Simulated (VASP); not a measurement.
Method: LDA (Ceperley-Alder, Perdew-Zunger), VASP's LDA PAW potentials (set 64) (plane waves; VASP).

A VASP calculation is set up with these files.

INCAR:
```
! general
SYSTEM          =CdSe
PREC            =Accurate
ENCUT           =400   ! plane-wave cut-off (eV)
LREAL           =F
LASPH           =T

! electronic loop
EDIFF           =1E-7
NELM            =100
ALGO            =Normal
LMAXMIX         =4

! smearing
ISMEAR          =0   ! Gaussian
SIGMA           =0.05   ! width (eV)

! ions
IBRION          =6   ! finite differences
NSW             =1
ISIF            =2   ! forces and stress, cell fixed
POTIM           =0.015   ! step
NFREE           =2

! output
LWAVE           =F
LCHARG          =F

! other
LPHON_DISPERSION=T
```

QPOINTS:
```
k-points along high-symmetry lines
8
Line-mode
Cartesian
  0.000000   0.000000   0.000000 ! GAMMA
  0.117640   0.067919   0.000000 ! M

  0.117640   0.067919   0.000000 ! M
  0.078427   0.135839   0.000000 ! K

  0.078427   0.135839   0.000000 ! K
  0.000000   0.000000   0.000000 ! GAMMA

  0.000000   0.000000   0.000000 ! GAMMA
  0.000000   0.000000   0.072106 ! A

  0.000000   0.000000   0.072106 ! A
  0.117640   0.067919   0.072106 ! L

  0.117640   0.067919   0.072106 ! L
  0.078427   0.135839   0.072106 ! H

  0.078427   0.135839   0.072106 ! H
  0.000000   0.000000   0.072106 ! A

  0.117640   0.067919   0.072106 ! L
  0.117640   0.067919   0.000000 ! M

  0.078427   0.135839   0.072106 ! H
  0.078427   0.135839   0.000000 ! K
```

**KPOINTS**
```
Regular mesh
0
Gamma
3 3 2
0 0 0
```

### POSCAR
```
CdSe
1
    8.5005158032     0.0000000000     0.0000000000
   -4.2502579014     7.3616619822     0.0000000000
    0.0000000000     0.0000000000    13.8685463436
Cd Se
16 16
Direct
  0.3333335000   0.1666665000   0.2500552074
  0.3333335000   0.1666665000   0.7500552074
  0.3333335000   0.6666665000   0.2500552074
  0.3333335000   0.6666665000   0.7500552074
  0.8333335000   0.1666665000   0.2500552074
  0.8333335000   0.1666665000   0.7500552074
  0.8333335000   0.6666665000   0.2500552074
  0.8333335000   0.6666665000   0.7500552074
  0.1666665000   0.3333335000   0.5000552074
  0.1666665000   0.3333335000   1.0000552074
  0.1666665000   0.8333335000   0.5000552074
  0.1666665000   0.8333335000   1.0000552074
  0.6666665000   0.3333335000   0.5000552074
  0.6666665000   0.3333335000   1.0000552074
  0.6666665000   0.8333335000   0.5000552074
  0.6666665000   0.8333335000   1.0000552074
  0.3333335000   0.1666665000   0.4378747926
  0.3333335000   0.1666665000   0.9378747926
  0.3333335000   0.6666665000   0.4378747926
  0.3333335000   0.6666665000   0.9378747926
  0.8333335000   0.1666665000   0.4378747926
  0.8333335000   0.1666665000   0.9378747926
  0.8333335000   0.6666665000   0.4378747926
  0.8333335000   0.6666665000   0.9378747926
  0.1666665000   0.3333335000   0.1878747926
  0.1666665000   0.3333335000   0.6878747926
  0.1666665000   0.8333335000   0.1878747926
  0.1666665000   0.8333335000   0.6878747926
  0.6666665000   0.3333335000   0.1878747926
  0.6666665000   0.3333335000   0.6878747926
  0.6666665000   0.8333335000   0.1878747926
  0.6666665000   0.8333335000   0.6878747926
```

POTCAR, in this order: Cd Se (LDA.64 set). Program: vasp_std.

Output of the run:

File OUTCAR:
```
 ion  position               nearest neighbor table
   1  0.333  0.167  0.250-  27 2.60  29 2.60  25 2.60  17 2.60
   2  0.333  0.167  0.750-  28 2.60  30 2.60  26 2.60  18 2.60
   3  0.333  0.667  0.250-  25 2.60  31 2.60  27 2.60  19 2.60
   4  0.333  0.667  0.750-  26 2.60  32 2.60  28 2.60  20 2.60
   5  0.833  0.167  0.250-  31 2.60  25 2.60  29 2.60  21 2.60
   6  0.833  0.167  0.750-  32 2.60  26 2.60  30 2.60  22 2.60
   7  0.833  0.667  0.250-  29 2.60  27 2.60  31 2.60  23 2.60
   8  0.833  0.667  0.750-  30 2.60  28 2.60  32 2.60  24 2.60
   9  0.167  0.333  0.500-  19 2.60  21 2.60  17 2.60  26 2.60
  10  0.167  0.333  0.000-  20 2.60  22 2.60  18 2.60  25 2.60
  11  0.167  0.833  0.500-  17 2.60  23 2.60  19 2.60  28 2.60
  12  0.167  0.833  0.000-  18 2.60  24 2.60  20 2.60  27 2.60
  13  0.667  0.333  0.500-  23 2.60  17 2.60  21 2.60  30 2.60
  14  0.667  0.333  0.000-  24 2.60  18 2.60  22 2.60  29 2.60
  15  0.667  0.833  0.500-  21 2.60  19 2.60  23 2.60  32 2.60
  16  0.667  0.833  0.000-  22 2.60  20 2.60  24 2.60  31 2.60
  17  0.333  0.167  0.438-  11 2.60  13 2.60   9 2.60   1 2.60
  18  0.333  0.167  0.938-  12 2.60  14 2.60  10 2.60   2 2.60
  19  0.333  0.667  0.438-   9 2.60  15 2.60  11 2.60   3 2.60
  20  0.333  0.667  0.938-  10 2.60  16 2.60  12 2.60   4 2.60
  21  0.833  0.167  0.438-  15 2.60   9 2.60  13 2.60   5 2.60
  22  0.833  0.167  0.938-  16 2.60  10 2.60  14 2.60   6 2.60
  23  0.833  0.667  0.438-  13 2.60  11 2.60  15 2.60   7 2.60
  24  0.833  0.667  0.938-  14 2.60  12 2.60  16 2.60   8 2.60
...
```

OSZICAR:
```
...
DAV:  13    -0.108067145606E+03    0.38405E-05   -0.34581E-05  2380   0.236E-02    0.681E-03
DAV:  14    -0.108067145867E+03   -0.26042E-06   -0.27913E-06  2184   0.545E-03    0.179E-03
DAV:  15    -0.108067145881E+03   -0.13857E-07   -0.20767E-07  1672   0.971E-04
   1 F= -.10806715E+03 E0= -.10806715E+03  d E =-.217182E-12
 Found     4 degrees of freedom:
       N       E                     dE             d eps       ncg     rms          rms(c)
DAV:   1    -0.108065632683E+03    0.15132E-02   -0.22658E+00  3488   0.336E+00    0.143E-01
DAV:   2    -0.108066475691E+03   -0.84301E-03   -0.97604E-03  3832   0.240E-01    0.660E-02
DAV:   3    -0.108066458624E+03    0.17067E-04   -0.13990E-04  3872   0.307E-02    0.439E-02
DAV:   4    -0.108066446389E+03    0.12235E-04   -0.33456E-05  3800   0.186E-02    0.119E-02
DAV:   5    -0.108066446324E+03    0.64661E-07   -0.60839E-06  3920   0.774E-03    0.540E-03
DAV:   6    -0.108066446203E+03    0.12173E-06   -0.19514E-06  3720   0.343E-03    0.312E-03
DAV:   7    -0.108066446170E+03    0.32906E-07   -0.10023E-07  2208   0.122E-03
   2 F= -.10806645E+03 E0= -.10806645E+03  d E =-.215460E-12
       N       E                     dE             d eps       ncg     rms          rms(c)
DAV:   1    -0.108063837496E+03    0.26087E-02   -0.70613E+00  3440   0.572E+00    0.264E-01
DAV:   2    -0.108066545272E+03   -0.27078E-02   -0.31343E-02  3840   0.442E-01    0.129E-01
DAV:   3    -0.108066486031E+03    0.59240E-04   -0.51192E-04  3880   0.611E-02    0.809E-02
DAV:   4    -0.108066447655E+03    0.38376E-04   -0.98829E-05  3824   0.361E-02    0.230E-02
DAV:   5    -0.108066447286E+03    0.36954E-06   -0.21937E-05  3928   0.146E-02    0.899E-03
DAV:   6    -0.108066446992E+03    0.29351E-06   -0.60199E-06  3720   0.638E-03    0.554E-03
DAV:   7    -0.108066446870E+03    0.12205E-06   -0.46267E-07  3584   0.233E-03    0.211E-03
DAV:   8    -0.108066446862E+03    0.83965E-08   -0.21481E-07  2632   0.102E-03
   3 F= -.10806645E+03 E0= -.10806645E+03  d E =-.215455E-12
       N       E                     dE             d eps       ncg     rms          rms(c)
DAV:   1    -0.108064784459E+03    0.16624E-02   -0.45350E+00  2064   0.458E+00    0.173E-01
DAV:   2    -0.108066496393E+03   -0.17119E-02   -0.18878E-02  2280   0.341E-01    0.897E-02
DAV:   3    -0.108066471744E+03    0.24649E-04   -0.25584E-04  2352   0.483E-02    0.552E-02
DAV:   4    -0.108066450845E+03    0.20899E-04   -0.45332E-05  2312   0.320E-02    0.130E-02
DAV:   5    -0.108066450576E+03    0.26950E-06   -0.22588E-05  2440   0.145E-02    0.639E-03
DAV:   6    -0.108066450161E+03    0.41422E-06   -0.42457E-06  2304   0.526E-03    0.484E-03
DAV:   7    -0.108066449639E+03    0.52254E-06   -0.83145E-07  2280   0.434E-03    0.215E-03
DAV:   8    -0.108066449478E+03    0.16123E-06   -0.17637E-06  2544   0.610E-03    0.127E-03
DAV:   9    -0.108066449475E+03    0.27394E-08   -0.11370E-06  2344   0.274E-03    0.765E-04
DAV:  10    -0.108066449465E+03    0.10310E-07   -0.78804E-08  1396   0.141E-03
   4 F= -.10806645E+03 E0= -.10806645E+03  d E =-.241462E-12
       N       E                     dE             d eps       ncg     rms          rms(c)
DAV:   1    -0.108063295122E+03    0.31544E-02   -0.90868E+00  2064   0.641E+00    0.289E-01
DAV:   2    -0.108066612386E+03   -0.33173E-02   -0.38857E-02  2256   0.483E-01    0.129E-01
DAV:   3    -0.108066533012E+03    0.79374E-04   -0.67665E-04  2352   0.758E-02    0.836E-02
DAV:   4    -0.108066476093E+03    0.56918E-04   -0.10817E-04  2312   0.505E-02    0.286E-02
DAV:   5    -0.108066473015E+03    0.30780E-05   -0.51837E-05  2376   0.262E-02    0.113E-02
DAV:   6    -0.108066473234E+03   -0.21895E-06   -0.17701E-05  2248   0.126E-02    0.896E-03
DAV:   7    -0.108066473049E+03    0.18545E-06   -0.61189E-07  1816   0.279E-03    0.604E-03
DAV:   8    -0.108066472819E+03    0.22985E-06   -0.96503E-07  2220   0.320E-03    0.124E-03
DAV:   9    -0.108066472805E+03    0.14192E-07   -0.90528E-08  1428   0.111E-03
   5 F= -.10806647E+03 E0= -.10806647E+03  d E =-.190714E-12
       N       E                     dE             d eps       ncg     rms          rms(c)
DAV:   1    -0.108064672832E+03    0.18000E-02   -0.24655E+00  3440   0.339E+00    0.228E-01
DAV:   2    -0.108066318730E+03   -0.16459E-02   -0.18435E-02  3816   0.316E-01    0.964E-02
DAV:   3    -0.108066280453E+03    0.38277E-04   -0.24564E-04  3912   0.423E-02    0.616E-02
DAV:   4    -0.108066261220E+03    0.19233E-04   -0.61227E-05  3856   0.338E-02    0.121E-02
DAV:   5    -0.108066263160E+03   -0.19398E-05   -0.26287E-05  3848   0.152E-02    0.893E-03
DAV:   6    -0.108066262777E+03    0.38292E-06   -0.85419E-07  3832   0.324E-03    0.634E-03
DAV:   7    -0.108066262554E+03    0.22276E-06   -0.55430E-07  2936   0.180E-03    0.303E-03
DAV:   8    -0.108066262523E+03    0.31130E-07   -0.16623E-07  2704   0.129E-03
   6 F= -.10806626E+03 E0= -.10806626E+03  d E =-.218945E-12
       N       E                     dE             d eps       ncg     rms          rms(c)
DAV:   1    -0.108064836930E+03    0.14256E-02   -0.61387E-01  3520   0.111E+00    0.326E-01
DAV:   2    -0.108066343004E+03   -0.15061E-02   -0.17667E-02  3816   0.230E-01    0.136E-01
DAV:   3    -0.108066278491E+03    0.64513E-04   -0.23772E-04  3896   0.331E-02    0.769E-02
DAV:   4    -0.108066264469E+03    0.14023E-04   -0.98724E-05  3744   0.211E-02    0.120E-02
DAV:   5    -0.108066263358E+03    0.11109E-05   -0.19018E-05  3752   0.103E-02    0.697E-03
DAV:   6    -0.108066263281E+03    0.76372E-07   -0.12368E-06  3656   0.244E-03    0.344E-03
DAV:   7    -0.108066263268E+03    0.13337E-07   -0.10087E-07  2440   0.997E-04
   7 F= -.10806626E+03 E0= -.10806626E+03  d E =-.218965E-12
       N       E                     dE             d eps       ncg     rms          rms(c)
DAV:   1    -0.108065563728E+03    0.69955E-03   -0.39430E-01  2088   0.897E-01    0.208E-01
DAV:   2    -0.108066418988E+03   -0.85526E-03   -0.10136E-02  2280   0.178E-01    0.975E-02
DAV:   3    -0.108066348741E+03    0.70246E-04   -0.13000E-04  2352   0.292E-02    0.535E-02
DAV:   4    -0.108066283432E+03    0.65309E-04   -0.47964E-05  2312   0.201E-02    0.710E-03
DAV:   5    -0.108066273982E+03    0.94497E-05   -0.11624E-05  2248   0.109E-02    0.600E-03
DAV:   6    -0.108066270422E+03    0.35597E-05   -0.12095E-06  2208   0.285E-03    0.345E-03
DAV:   7    -0.108066266378E+03    0.40442E-05   -0.38411E-07  1728   0.249E-03    0.127E-03
DAV:   8    -0.108066263839E+03    0.25395E-05   -0.33809E-07  1736   0.194E-03    0.483E-04
DAV:   9    -0.108066262882E+03    0.95651E-06   -0.14405E-07  1504   0.136E-03    0.312E-04
DAV:  10    -0.108066261980E+03    0.90191E-06   -0.10407E-07  1540   0.159E-03    0.171E-04
DAV:  11    -0.108066261868E+03    0.11265E-06   -0.54013E-08  1156   0.664E-04    0.168E-04
DAV:  12    -0.108066261781E+03    0.86384E-07   -0.91644E-09  1152   0.359E-04
   8 F= -.10806626E+03 E0= -.10806626E+03  d E =-.135655E-12
       N       E                     dE             d eps       ncg     rms          rms(c)
DAV:   1    -0.108064382846E+03    0.18790E-02   -0.78922E-01  2088   0.121E+00    0.354E-01
DAV:   2    -0.108066335510E+03   -0.19527E-02   -0.22641E-02  2272   0.252E-01    0.140E-01
DAV:   3    -0.108066258037E+03    0.77473E-04   -0.29519E-04  2328   0.467E-02    0.837E-02
DAV:   4    -0.108066235478E+03    0.22559E-04   -0.14345E-04  2328   0.390E-02    0.153E-02
DAV:   5    -0.108066237333E+03   -0.18547E-05   -0.48248E-05  2232   0.211E-02    0.122E-02
DAV:   6    -0.108066236723E+03    0.60950E-06   -0.16092E-06  2192   0.389E-03    0.799E-03
DAV:   7    -0.108066236485E+03    0.23828E-06   -0.91666E-07  1784   0.212E-03    0.241E-03
DAV:   8    -0.108066236464E+03    0.21158E-07   -0.97944E-08  1328   0.962E-04
   9 F= -.10806624E+03 E0= -.10806624E+03  d E =-.330577E-12
```

**OUTCAR**
```
------------------------ aborting loop because EDIFF is reached ----------------------------------------
  FORCE on cell =-STRESS in cart. coord.  units (eV):
  Direction    XX          YY          ZZ          XY          YZ          ZX
  --------------------------------------------------------------------------------------
  Total        0.2675641      0.2675640      0.7733843      0.0000000      0.0000000     -0.0000000
  in kB        0.4939538      0.4939537      1.4277556      0.0000000      0.0000000     -0.0000000
  external PRESSURE =       0.8052210 kB  Pullay stress =       0.0000000 kB
  volume of cell :      867.86
      direct lattice vectors                 reciprocal lattice vectors
     8.500515803  0.000000000  0.000000000     0.117639920  0.067919446  0.000000000
    -4.250257901  7.361661982  0.000000000     0.000000000  0.135838891  0.000000000
     0.000000000  0.000000000 13.868546344     0.000000000  0.000000000  0.072105610
 POSITION                                       TOTAL-FORCE (eV/Angst)
 -----------------------------------------------------------------------------------
      2.12513      1.22694      3.46790        -0.000000      0.000000     -0.065691
      2.12513      1.22694     10.40218        -0.000000      0.000000      0.003087
      0.00000      4.90777      3.46790        -0.000837     -0.000483     -0.001038
      0.00000      4.90777     10.40218         0.001839      0.001062      0.001639
      6.37539      1.22694      3.46790         0.000000      0.000966     -0.001038
      6.37539      1.22694     10.40218        -0.000000     -0.002123      0.001639
      4.25026      4.90777      3.46790         0.000837     -0.000483     -0.001038
      4.25026      4.90777     10.40218        -0.001839      0.001062      0.001639
     -0.00000      2.45389      6.93504         0.016955     -0.009789     -0.008505
     -0.00000      2.45389      0.00077        -0.000540      0.000312      0.002912
     -2.12513      6.13472      6.93504         0.000000      0.019578     -0.008505
     -2.12513      6.13472      0.00077        -0.000000     -0.000624      0.002912
      4.25026      2.45389      6.93504        -0.016955     -0.009789     -0.008505
      4.25026      2.45389      0.00077         0.000540      0.000312      0.002912
      2.12513      6.13472      6.93504        -0.000000      0.000000     -0.000726
      2.12513      6.13472      0.00077         0.000000      0.000000      0.000819
      2.12513      1.22694      6.05769         0.000000      0.000000      0.122049
      2.12513      1.22694     13.00696         0.000000     -0.000000     -0.001550
      0.00000      4.90777      6.07269         0.000918      0.000530      0.000922
      0.00000      4.90777     13.00696        -0.000047     -0.000027     -0.002686
      6.37539      1.22694      6.07269        -0.000000     -0.001060      0.000922
      6.37539      1.22694     13.00696         0.000000      0.000054     -0.002686
      4.25026      4.90777      6.07269        -0.000918      0.000530      0.000922
      4.25026      4.90777     13.00696         0.000047     -0.000027     -0.002686
     -0.00000      2.45389      2.60555        -0.002275      0.001314     -0.006132
     -0.00000      2.45389      9.53982         0.002916     -0.001683     -0.006047
     -2.12513      6.13472      2.60555        -0.000000     -0.002627     -0.006132
     -2.12513      6.13472      9.53982         0.000000      0.003367     -0.006047
      4.25026      2.45389      2.60555         0.002275      0.001314     -0.006132
      4.25026      2.45389      9.53982        -0.002916     -0.001683     -0.006047
      2.12513      6.13472      2.60555         0.000000      0.000000     -0.000588
      2.12513      6.13472      9.53982         0.000000      0.000000     -0.000596
 -----------------------------------------------------------------------------------
    total drift:                               -0.022442      0.014608      0.000632
  FREE ENERGIE OF THE ION-ELECTRON SYSTEM (eV)
  ---------------------------------------------------
  free  energy   TOTEN  =      -108.0662364636 eV

  energy  without entropy=     -108.0662364636  energy(sigma->0) =     -108.06623646
```
(Selected blocks of OUTCAR.)

The cell is a supercell, built from a database entry that may be metastable or hypothetical.
